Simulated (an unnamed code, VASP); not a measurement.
# Cross-check of PtAu2 (Au-Pt-Au stack, (100) layers) between VASP and the unnamed code

One calculation is typed for both programs; each brings its own data sets. How far apart do they land? Of the first pair: The structure shown is the start of the unnamed-code relaxation below; VASP solves that cell, so the two are compared at the walk's first step.

Main program and level: unnamed code; plane waves, with VASP 6.6.1 beside it; PBE.

### Step 1. The structure

The cell holds 3 atoms: 2 Au and 1 Pt. Cell: a = 2.772 Å, b = 2.772 Å, c = 31.640 Å, α = 90.0°, β = 90.0°, γ = 90.0°. It derives from PtAu2. Vacuum lies along c. The height across the vacuum is the one that the program set for its solve, not the one typed.

### Step 2. The unnamed code: relaxation, PBE

The unnamed code runs on its PAW soft_1 files.

The two programs are compared at the cell with which this relaxation starts, whose forces are those of its first step.

Input file input.yaml:

```yaml
crystal:
  lattice:
    - [2.77186, 0.0, 0.0]
    - [0.0, 2.77186, 0.0]
    - [0.0, 0.0, 14.92]
  atoms:
    - { symbol: Au, position: [0.0, 0.0, 0.36863271] }
    - { symbol: Pt, position: [0.5, 0.5, 0.5] }
    - { symbol: Au, position: [0.0, 0.0, 0.63136729] }
  periodic: [true, true, false]
kpoints:
  mp_grid: { grid: [8, 8, 1] }
hamiltonian:
  xc: pbe
  pseudopotentials: { kind: paw, paw: { folder: soft_1 } }
scf:
  occupations: { method: gaussian, width: 0.1 }
output:
  forces: true
  stress: true
  eigenvalues: true
relax:
  adjacent_minimum: "off"
  f_tol: 0.05
  max_steps: 80
  cell: { stress_2d_tol: 0.02 }
```

On the command line:

```console
dft run input.yaml --threads 4 --pin off --max-ram 12288MiB --backend cpu --events-out ev --progress --plain --runs-dir out
```

Numbers of over 12 decimals in the logs are rounded to 6 here.

Output:

```text
Warning: crystal.periodic: the lattice vector that does not repeat stood 0.000° off the slab's normal, 14.920 Å along it as the deck builds it. The run solves the slab on a vector along the normal, 31.640 Å long, with every atom where it was (on the deck's vector they left 11.00 Å outside them, and the widest stretch free of ions among them is 1.96 Å). A fractional position that the run reports is one of the run's ce [...]
The last accepted step is kept in <dir> (removed where the run ends without a failure and the disk answers)
crystal.periodic: the lattice vector that does not repeat stood 0.000° off the slab's normal, 14.920 Å along it as the deck builds it. The run solves the slab on a vector along the normal, 31.640 Å long, with every atom where it was (on the deck's vector they left 11.00 Å outside them, and the widest stretch free of ions among them is 1.96 Å). A fractional position that the run reports is one of the run's cell, which [...]
Engine: dft, aarch64-unknown-linux-gnu
Pseudopotentials: kind: paw
Pseudopotential: Au, paw, valence charge 19, recommended cutoff 420 eV (normal), soft_1/Au.paw
Pseudopotential: Pt, paw, valence charge 18, recommended cutoff 420 eV (normal), soft_1/Pt.paw
Functional definition: PBE
  parameter kappa = 0.804
  parameter beta = 0.066725
  exchange = pbe_x(kappa = kappa, mu = beta*pi^2/3)
  correlation = pbe_c(beta = beta)
Crystal: 3 atoms, lattice volume = 243.097 Å³
Basis set: ecut = 420 eV, 4845 PW (Γ), exchange–correlation on 40×40×432 points (8 copies of the dense FFT grid, shifted against one another)
Bands: 34, of which v1, the nominal top of the filled ones, is band 28 counted from 1 (27 counted from 0)
Symmetry: 16 space group operations
Space group: P4/mmm (ITA 123), of the structure as read, at distance tolerance 6.2e-5 Å
k-points: 15 of 64
Non-local potential: Au, projectors of the file, l = 0: 3, l = 1: 2, l = 2: 2, l = 3: 1
Non-local potential: Pt, projectors of the file, l = 0: 3, l = 1: 2, l = 2: 2, l = 3: 1
PAW form: soft (Blöchl's): semilocal exchange-correlation on the pseudo side does not see the compensation charge
PAW one-centre angular grid: Au, 590 points (default); XC on 64 Gauss nodes
PAW one-centre angular grid: Pt, 590 points (default); XC on 64 Gauss nodes
Initial density: superposition of atomic densities (neutral atoms: chi_scale 0, normalization atom)
Initial wavefunctions: pseudopotential atomic-orbital guess
Functional: x = pbe(κ = 0.804, μ = 0.219515), c = pbe(β = 0.066725)
SCF iter   1: F=—  HF=-38826.644267 eV  |F-HF|=—  |Δ(HF+E_count)|=         —  Δρ=3.11e-2  dr2=3.03e0  ethr=3.10e-3  ⟨swp⟩=14.3  Hψ=3860  notcnv=0
preconditioner: auto → LDOS  [metal: Δε(μ)=0.088 eV  Ē_g=8.200 eV  σ=0.100 eV  W_gap=0.45  n_scr=20 (ndim 8)  ℏωp=13.5 eV  f_vac=0.756  D(μ)=2.68/eV (n_scr^D=14)  β→1.0]
SCF iter   2: F=—  HF=-38826.528463 eV  |F-HF|=—  |Δ(HF+E_count)|=   1.16e-1  Δρ=2.82e-2  dr2=2.00e0  ethr=3.10e-3  ⟨swp⟩=3.5  Hψ=1397  notcnv=0  defer=18
[...]
iter 7 did not close the SCF: its close was put off until two iterations running show no level that it waits for move by more than its bar (scf_convergence_deferred on its scf_iter line)
SCF iter   7: F=-38826.049348 eV  HF=-38826.049348 eV  |F-HF|=3.84e-8  |Δ(HF+E_count)|=   7.30e-8  Δρ=1.34e-6  dr2=3.75e-9  ethr=1.70e-10  ⟨swp⟩=5.5  Hψ=2252  notcnv=0
SCF iter   8: F=-38826.049348 eV  HF=-38826.049348 eV  |F-HF|=5.20e-9  |Δ(HF+E_count)|=   3.40e-8  Δρ=4.61e-7  dr2=6.11e-10  ethr=6.70e-12  ⟨swp⟩=4.3  Hψ=1997  notcnv=0
SCF 5 converged in 8 iterations: F = -38826.049348 eV  dr2 = 6.11e-10
relax step   5: F+E_penalty+E_count = -38826.04934820 eV  Δ(F+E_penalty+E_count) = -2.013e-3 eV  max|allowed force component| = 7.954e-3 eV/Å  Δτ_max = 0.0221 Å  P = -0.201 N/m  Ω = 244.607 Å³  energy of the carried Pulay correction = -1.449e-4 eV  fix = [c, alpha, beta]  reactions: c -0.000 N/m  (8 SCF iters, dr2 threshold 2.65e-7 eV, accepted)
[...]
relax step   6: F+E_penalty+E_count = -38826.04949208 eV  Δ(F+E_penalty+E_count) = -1.439e-4 eV  max|allowed force component| = 1.186e-4 eV/Å  Δτ_max = 0.0022 Å  P = -0.008 N/m  Ω = 244.072 Å³  energy of the carried Pulay correction = -9.367e-5 eV  fix = [c, alpha, beta]  reactions: c -0.000 N/m  (7 SCF iters, dr2 threshold 5.20e-8 eV, accepted)
[...]
relax step   7: F+E_penalty+E_count = -38826.04957415 eV  Δ(F+E_penalty+E_count) = -8.206e-5 eV  max|allowed force component| = 1.400e-4 eV/Å  Δτ_max = 0.0000 Å  P = -0.014 N/m  Ω = 244.072 Å³  fix = [c, alpha, beta]  reactions: c -0.000 N/m  stress off target by 1.40e-2 N/m on what of the cell is left free  SCF on the basis re-selected at this cell (its energy is not comparable with the rows above)  (8 SCF iters)
basis re-selected at this cell: Δ(F+E_penalty+E_count) = -8.206e-5 eV, ΔP = -0.006 N/m vs the last step (what re-selecting the basis moved, of the pressure what is left beyond the Pulay correction that the steps carried, after the strain that the cell walked since its last selection, with what the two solves' SCF thresholds leave and, on support functions, any second-order correction that the steps lacked; it is no m [...]
SCF converged after 8 iterations
Free energy (F): -38826.049574 eV
Harris-Foulkes:  -38826.049574 eV  (|F-HF|=1.46e-11)
Internal energy: -38826.035799 eV  (E = F + TS)
E sigma→0 (E₀):  -38826.042687 eV
Entropy (-TS):   -0.013775 eV (-4.592 meV/atom)
Fermi energy:    -5.389504 eV
--- Per-component energies (eV) ---
  E_band       = -2000.151466
  E_kinetic    = 1752.631199
  E_local      = -220159.235705  (includes V_loc(G=0)·N_el)
  E_nonlocal   = 400.436630
  E_hartree    = 108954.023246
  E_xc         = -660.904960
  E_vxc        = -791.388394  (∫ρ·V_xc dr)
  E_paw        = -28947.533772  (= ΣΔE_a)
  E_vpaw       = -1110.645943  (= ΣTr[D̂ρ^β])
  E_aug_tail   = 0.004363  (compensation charges beyond the density's cutoff)
  E_ewald      = 99834.543200
  E_smearing   = -0.013775  (= −TS)
  E_closure    = 0.000000  (closes the sum)
  Σ components = -38826.049574   (vs F -38826.049574, Δ=0.00e0)
--- Forces (eV/Å), atoms counted from 1 ---
  atom   1  Au    -0.00000000     0.00000000     0.00014003
  atom   2  Pt    -0.00000000    -0.00000000     0.00000000
  atom   3  Au    -0.00000000     0.00000000    -0.00014003
  max |Σ_I F_I| component: 4.13e-28 eV/Å
--- 2D stress c σ (N/m, compression-positive) ---
       -0.013989      -0.000000      -0.000000
       -0.000000      -0.013989       0.000000
       -0.000000       0.000000      -0.000000
  P = ½ c Tr σ = -0.0140 N/m
--- Band table (eV; the first three rows and the last of 15) ---
  k-point 0: bands = [... 24 lower, -6.9660, -6.9021, -6.0310, -5.6600, -5.6600, -5.2438, -3.9429, -0.2620 (-0.2795°), ... 2 higher]
  k-point 1: bands = [... 24 lower, -7.1713, -7.1574, -6.2373, -5.6160, -5.4590, -5.4013, -2.8741, 0.0155 (0.0004°), ... 2 higher]
  k-point 2: bands = [... 24 lower, -7.5579, -7.1433, -6.4686, -5.8679, -5.6084, -4.2878, -1.1504, 0.7777 (0.7712°), ... 2 higher]
  k-point 14: bands = [... 24 lower, -5.7942, -5.7937, -4.0458, -1.6113, -1.6113, 1.3465, 1.3465, 1.5448, ... 2 higher]
  ° read free of the cell's end (the report's vacuum.weakly_bound_levels)
--- Relaxed structure (6 steps of the walk, 6 accepted, 1 SCFs on fresh bases) ---
  F+E_penalty+E_count = -38826.04957415 eV   max|allowed force component| = 1.400e-4 eV/Å   (the final SCF, on the basis selected at the relaxed cell)
  cell:  # Å, volume = 244.0717 Å³
    - [2.777413, 0, 0]
    - [0, 2.777413, 0]
    - [0, 0, 31.640000]
  atoms:
    - { symbol: Au, position: [0, 0, 0.168784] }
    - { symbol: Pt, position: [0.5, 0.5, 0.235777] }
    - { symbol: Au, position: [0, 0, 0.302771] }
```

It took 19 s on 4 threads of Arm Neoverse V1, shared host; peak memory 0.62 GiB.

In the SCF lines HF is the Harris–Foulkes energy and dr2 the Hartree energy of the density residual, in eV; the loop may stop once dr2 is under the threshold and the program's other checks hold. Hψ counts applications of the Hamiltonian.

### Step 3. VASP: single point, PBE, start cell, pair 1

The same cell, functional, mesh and smearing now go to VASP, with its own data sets.

Lines of VASP's logs that name or quote its potential files are left out.

Input file INCAR:

```
SYSTEM = PtAu2
PREC = Accurate
ENCUT = 400
EDIFF = 1E-06
NELM = 120
ISMEAR = 0
SIGMA = 0.1
LREAL = .FALSE.
ALGO = Normal
GGA = PE
NBANDS = 22
LASPH = .TRUE.
LORBIT = 11
LWAVE = .FALSE.
LCHARG = .FALSE.
ISIF = 2
LDIPOL = .TRUE.
IDIPOL = 3
DIPOL = 0.5 0.5 0.236
LVHAR = .TRUE.
GGA_COMPAT = .FALSE.
NELMDL = -8
KPAR = 2
```

Input file POSCAR:

```
PtAu2
1.0
    2.7718600000      0.0000000000      0.0000000000
    0.0000000000      2.7718600000      0.0000000000
    0.0000000000      0.0000000000     31.6400000000
Au Pt
2 1
Direct
    0.0000000000      0.0000000000      0.1738305941
    0.0000000000      0.0000000000      0.2977243994
    0.5000000000      0.5000000000      0.2357774968
```

Input file KPOINTS:

```
Automatic mesh
0
Gamma
8 8 1
0 0 0
```

PAW data sets: Au and Pt (PBE family, release 64).

On the command line:

```console
mpirun -np 2 vasp_std
```

Output:

```text
[banner, memory and clock lines left out]
running    2 mpi-ranks, on    1 nodes
 distrk:  each k-point on    1 cores,    2 groups
 distr:  one band on    1 cores,    1 groups

 POSCAR found type information on POSCAR AuPt
 POSCAR found :  2 types and       3 ions
 LDA part: xc-table for (Slater+PW92), standard interpolation
 POSCAR, INCAR and KPOINTS ok, starting setup
 FFT: planning ... GRIDC
 FFT: planning ... GRID_SOFT
 FFT: planning ... GRID
 WAVECAR not read
 entering main loop
       N       E                     dE             d eps       ncg     rms          rms(c)
DAV:   1     0.211200667548E+03    0.21120E+03   -0.10796E+04   668   0.925E+02
DAV:   2    -0.128634889565E+01   -0.21249E+03   -0.20309E+03   990   0.205E+02
DAV:   3    -0.119846360453E+02   -0.10698E+02   -0.10263E+02   798   0.511E+01
DAV:   4    -0.121305180880E+02   -0.14588E+00   -0.14572E+00   842   0.653E+00
DAV:   5    -0.121333573705E+02   -0.28393E-02   -0.28388E-02   844   0.789E-01
DAV:   6    -0.121334759702E+02   -0.11860E-03   -0.11860E-03   902   0.145E-01
DAV:   7    -0.121334797444E+02   -0.37742E-05   -0.37743E-05   832   0.234E-02
DAV:   8    -0.121334799360E+02   -0.19158E-06   -0.19175E-06   622   0.473E-03    0.182E+01
DAV:   9    -0.114217754786E+02    0.71170E+00   -0.26513E+00   744   0.158E+01    0.112E+01
DAV:  10    -0.116678347491E+02   -0.24606E+00   -0.23018E+00   702   0.157E+01    0.662E+00
DAV:  11    -0.113167086457E+02    0.35113E+00   -0.11467E+00   702   0.142E+01    0.132E+00
DAV:  12    -0.113172556757E+02   -0.54703E-03   -0.11300E-01   792   0.234E+00    0.734E-01
DAV:  13    -0.113094425899E+02    0.78131E-02   -0.22951E-02   750   0.184E+00    0.144E-01
DAV:  14    -0.113093414468E+02    0.10114E-03   -0.17113E-03   778   0.307E-01    0.951E-02
DAV:  15    -0.113092711417E+02    0.70305E-04   -0.97942E-05   836   0.756E-02    0.370E-02
DAV:  16    -0.113092481935E+02    0.22948E-04   -0.22638E-05   772   0.420E-02    0.974E-03
DAV:  17    -0.113092510008E+02   -0.28072E-05   -0.51560E-06   752   0.233E-02    0.663E-03
DAV:  18    -0.113092604326E+02   -0.94318E-05   -0.20379E-06   608   0.641E-03    0.403E-03
DAV:  19    -0.113092680186E+02   -0.75860E-05   -0.36406E-07   494   0.549E-03    0.157E-03
DAV:  20    -0.113092768647E+02   -0.88461E-05   -0.47215E-07   480   0.225E-03    0.945E-04
DAV:  21    -0.113092848479E+02   -0.79832E-05   -0.38323E-07   496   0.151E-03    0.614E-04
DAV:  22    -0.113092863427E+02   -0.14948E-05   -0.31148E-08   510   0.626E-04    0.303E-04
DAV:  23    -0.113092889872E+02   -0.26446E-05   -0.95486E-08   458   0.833E-04    0.183E-04
DAV:  24    -0.113092894497E+02   -0.46244E-06   -0.18202E-08   504   0.379E-04
   1 F= -.11309289E+02 E0= -.11305753E+02  d E =-.707328E-02
```

Parts of OUTCAR (step 3):

```text
ion  position               nearest neighbor table
   1  0.000  0.000  0.174-   3 2.77   3 2.77   3 2.77   3 2.77
   2  0.000  0.000  0.298-   3 2.77   3 2.77   3 2.77   3 2.77
   3  0.500  0.500  0.236-   2 2.77   2 2.77   2 2.77   2 2.77   1 2.77   1 2.77   1 2.77   1 2.77

  LATTYP: Found a simple tetragonal cell.
 ALAT       =     2.7718600000
 C/A-ratio  =    11.4147179150

 Subroutine GETGRP returns: Found 16 space group operations
 (whereof  8 operations were pure point group operations)

The static configuration has the point symmetry C_4v.
 The point group associated with its full space group is D_4h.

 Found     15 irreducible k-points:

   k-points           NKPTS =     15   k-points in BZ     NKDIM =     15   number of bands    NBANDS=     22

   dimension x,y,z NGX =    18 NGY =   18 NGZ =  210
   dimension x,y,z NGXF=    36 NGYF=   36 NGZF=  420

   ENCUT  =  400.0 eV  29.40 Ry    5.42 a.u.   4.52  4.52 51.60*2*pi/ulx,y,z

   NELECT =      32.0000    total number of electrons

 k-points in reciprocal lattice and weights: Automatic mesh
   0.00000000  0.00000000  0.00000000       0.016
   0.12500000  0.00000000  0.00000000       0.062
   0.25000000  0.00000000  0.00000000       0.062
   0.37500000  0.00000000  0.00000000       0.062
   0.50000000  0.00000000  0.00000000       0.031
   0.12500000  0.12500000  0.00000000       0.062
   0.25000000  0.12500000  0.00000000       0.125
   0.37500000  0.12500000  0.00000000       0.125
   0.50000000  0.12500000  0.00000000       0.062
[...]
0.50000000  0.37500000  0.00000000       0.062
   0.50000000  0.50000000  0.00000000       0.016

 dipolmoment           0.000000      0.000000     -0.000000 electrons x Angstroem

 average (electrostatic) potential at core
       1 -75.2580       2 -75.2580       3 -75.6055

 E-fermi :  -2.2766

 k-point     1 :       0.0000    0.0000    0.0000
  band No.  band energies     occupation
    ...
     13      -4.1336      2.00000
     14      -3.9816      2.00000
     15      -2.7868      2.00000
     16      -2.5122      1.99914
     17      -2.5122      1.99914
     18      -2.2227      0.44591
     19      -0.5859      0.00000
     20       2.7647      0.00000
     21       2.9558      0.00000
     22       3.0979      0.00000

 k-point     2 :       0.1250    0.0000    0.0000
  band No.  band energies     occupation
    ...
     13      -4.3138      2.00000
     14      -4.2543      2.00000
     15      -3.1546      2.00000
     16      -2.4431      1.98147
     17      -2.4079      1.93685
     18      -2.1396      0.05276
     19       0.5066      0.00000
     20       3.0597      0.00000
     21       3.2917      0.00000
     22       3.3994      0.00000

 k-point     3 :       0.2500    0.0000    0.0000
  band No.  band energies     occupation
    ...
     13      -4.6491      2.00000
     14      -3.9569      2.00000
     15      -3.4065      2.00000
     16      -2.7224      2.00000
     17      -2.4198      1.95727
     18      -0.9365      0.00000
     19       2.2047      0.00000
     20       3.8965      0.00000
     21       4.2692      0.00000
     22       4.2877      0.00000

  Total        3.5698883      3.5698883      4.1979065      0.0000000      0.0000000      0.0000000
  in kB       23.5280618     23.5280618     27.6671412      0.0000000      0.0000000      0.0000000
  external PRESSURE =      24.9077549 kB  Pullay stress =       0.0000000 kB

  energy-cutoff  :      400.00
  volume of cell :      243.10
      direct lattice vectors                 reciprocal lattice vectors
     2.771860000  0.000000000  0.000000000     0.360768581  0.000000000  0.000000000
     0.000000000  2.771860000  0.000000000     0.000000000  0.360768581  0.000000000
     0.000000000  0.000000000 31.640000000     0.000000000  0.000000000  0.031605563

 POSITION                                       TOTAL-FORCE (eV/Angst)
 -----------------------------------------------------------------------------------
      0.00000      0.00000      5.50000         0.000000      0.000000     -1.082331
      0.00000      0.00000      9.42000        -0.000000      0.000000      1.082331
      1.38593      1.38593      7.46000         0.000000     -0.000000      0.000000
 -----------------------------------------------------------------------------------
    total drift:                                0.000000      0.000000      0.000015

  FREE ENERGIE OF THE ION-ELECTRON SYSTEM (eV)
  ---------------------------------------------------
  free  energy   TOTEN  =       -11.3092894497 eV

  energy  without entropy=      -11.3022161702  energy(sigma->0) =      -11.30575281

 vacuum level on the upper side and lower side of the slab         2.994         2.994

 total charge
# of ion       s       p       d       tot
------------------------------------------
    1        0.575   0.328   8.780   9.683
    2        0.575   0.328   8.780   9.683
    3        0.598   0.531   8.190   9.319
--------------------------------------------------
tot          1.749   1.187  25.749  28.684

[... 3 further parts left out ...]
```

The run ends at a pressure of 2.49 GPa, with forces up to 1.1 eV/Å.

### Step 4. Differences

Known differences besides the potentials themselves: the unnamed code cuts the interaction across the vacuum, VASP repeats the sheet with a dipole correction (LDIPOL); the data sets hold 56 valence electrons in the unnamed code (on its PAW soft_1 files) and 32 in VASP; the cutoff is 420 eV in the unnamed code and 400 eV in VASP. Total energies have different zeros and are not compared.

Forces (eV/Å; atoms numbered as in POSCAR):

| atom | unnamed code x, y, z | VASP x, y, z |
| --- | --- | --- |
| Au1 | 0.000, 0.000, -1.094 | 0.000, 0.000, -1.082 |
| Au2 | 0.000, 0.000, 1.094 | 0.000, 0.000, 1.082 |
| Pt3 | 0.000, 0.000, 0.000 | 0.000, 0.000, 0.000 |

The forces differ by 5.5 meV/Å r.m.s., which is 1.1 % of the r.m.s. force of 0.510 eV/Å (both taken over all components). Where the cell holds vacuum, a pressure given here is an average over it and none of the material.

### Step 5. The unnamed code: relaxation, PBE

This run makes the geometry at which the two programs are then compared.

The structure compared here is the end of the unnamed-code relaxation.

This is the run of step 2 again, met here at its other cell.

[end of part 1 of 2]

[Lines on the potential files, build, host, timing and source positions are cut from VASP's logs without a mark.]

[Logs are printed without paths, hosts, clocks, repeated set-up lines and the standing remarks that a program may print on its own settings, such as how far it seeks lower states.]

[Hosts, paths, dates, database ids (printed as entryN), source tags and the programs' standing remarks are cut or masked in the printed files.]

[VASP runs that did not converge can be left out without a line of their own.]
